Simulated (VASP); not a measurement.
Calculation: vdW-DF2, VASP's PBE PAW potentials (set 64) (plane waves; VASP 6.6.1).

VASP ran on this input.

KPOINTS:
```
Automatic mesh
0
Gamma
12 12 12
0 0 0
```

**INCAR**
```
SYSTEM = ZrN
PREC = Accurate; ENCUT = 520; LREAL = .FALSE.
LASPH = .TRUE.
EDIFF = 1E-6; NELM = 100; ALGO = Normal
LMAXMIX = 4
ISMEAR = 1; SIGMA = 0.1
GGA = ML; LUSE_VDW = .TRUE.; AGGAC = 0.0
ZAB_VDW = -1.8867
IBRION = 2; NSW = 60; ISIF = 3
EDIFFG = -0.01
LWAVE = .FALSE.; LCHARG = .FALSE.
```

### POSCAR
```
ZrN
1
    0.0000000000     2.3426587566     2.3426587566
    2.3426587566     0.0000000000     2.3426587566
    2.3426587566     2.3426587566     0.0000000000
Zr N
1 1
Direct
  0.0000000000   0.0000000000   0.0000000000
  0.5000000000   0.5000000000   0.5000000000
```

POTCAR, in this order: Zr_sv N (PBE.64 set). Program: vasp_std.

Task: Predict the energy per atom (σ→0), band gap (on the k-mesh).

Result: 
| Quantity | Value |
|---|---|
| energy per atom (σ→0) | -738.0 kJ/mol of atoms |
| band gap (on the k-mesh) | none (metal, semimetal or under 0.01 eV) |

**OSZICAR**
```
...
DAV:   7    -0.153101405338E+02    0.12587E+00   -0.19675E+00  2188   0.109E+01    0.545E+00
DAV:   8    -0.153097679510E+02    0.37258E-03   -0.33789E-01  2028   0.502E+00    0.123E+00
DAV:   9    -0.152968664320E+02    0.12902E-01   -0.99187E-02  2252   0.195E+00    0.423E-01
DAV:  10    -0.152970167598E+02   -0.15033E-03   -0.59442E-03  1992   0.874E-01    0.296E-01
DAV:  11    -0.152970076471E+02    0.91128E-05   -0.66440E-04  1944   0.286E-01    0.313E-02
DAV:  12    -0.152970136594E+02   -0.60123E-05   -0.33103E-05  2396   0.510E-02    0.945E-03
DAV:  13    -0.152970143719E+02   -0.71256E-06   -0.82753E-06  2300   0.258E-02
   1 F= -.15297014E+02 E0= -.15297296E+02  d E =-.152970E+02
```

The compound is ZrN in the rock salt structure. It was relaxed first, which changed the volume by +7 %. The start is the result of an earlier pass. The electron count is odd and the run is not spin-polarised, which forces a metal.
